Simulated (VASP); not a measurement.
OSZICAR of a VASP run on TiS2 (1T layered):

OSZICAR:
```
       N       E                     dE             d eps       ncg     rms          rms(c)
DAV:   1     0.181521223845E+03    0.18152E+03   -0.10450E+04  1120   0.127E+03
DAV:   2    -0.642330802825E+01   -0.18794E+03   -0.18563E+03  1272   0.346E+02
DAV:   3    -0.233207223007E+02   -0.16897E+02   -0.16159E+02  1720   0.989E+01
DAV:   4    -0.237422748104E+02   -0.42155E+00   -0.42134E+00  1512   0.160E+01
DAV:   5    -0.237588608605E+02   -0.16586E-01   -0.16586E-01  1760   0.265E+00    0.147E+01
DAV:   6    -0.210696318397E+02    0.26892E+01   -0.42910E+01  1536   0.524E+01    0.116E+01
DAV:   7    -0.202278333924E+02    0.84180E+00   -0.22890E+01  1608   0.337E+01    0.589E+00
DAV:   8    -0.200050280744E+02    0.22281E+00   -0.45363E+00  1448   0.166E+01    0.326E+00
DAV:   9    -0.199167087091E+02    0.88319E-01   -0.73358E-01  1464   0.673E+00    0.518E-01
DAV:  10    -0.199179641249E+02   -0.12554E-02   -0.16439E-02  1288   0.106E+00    0.394E-01
DAV:  11    -0.199202939627E+02   -0.23298E-02   -0.10244E-02  1640   0.599E-01    0.350E-01
DAV:  12    -0.199180841949E+02    0.22098E-02   -0.19089E-02  1664   0.919E-01    0.833E-02
DAV:  13    -0.199181131441E+02   -0.28949E-04   -0.12171E-03  1456   0.258E-01    0.477E-02
DAV:  14    -0.199180855554E+02    0.27589E-04   -0.11011E-04  1464   0.801E-02    0.159E-02
DAV:  15    -0.199180821434E+02    0.34119E-05   -0.22125E-05  1520   0.286E-02    0.412E-03
DAV:  16    -0.199180818039E+02    0.33950E-06   -0.32415E-06   944   0.102E-02
   1 F= -.19918082E+02 E0= -.19918297E+02  d E =0.645317E-03
```

Question: Which electronic solver shows in the log?

Answer: It is blocked Davidson (ALGO = Normal, or the opening steps of other solvers). The INCAR had ALGO = Normal.

Question: Can the final energy be trusted as converged?

Answer: The calculation finished and met its thresholds. It stopped with EDIFF = 1E-6, NELM = 100 (PBE GGA, plane waves, VASP's PBE PAW potentials (set 64)).

The compound is TiS2 in the 1T layered structure. The cell was not relaxed at this level.
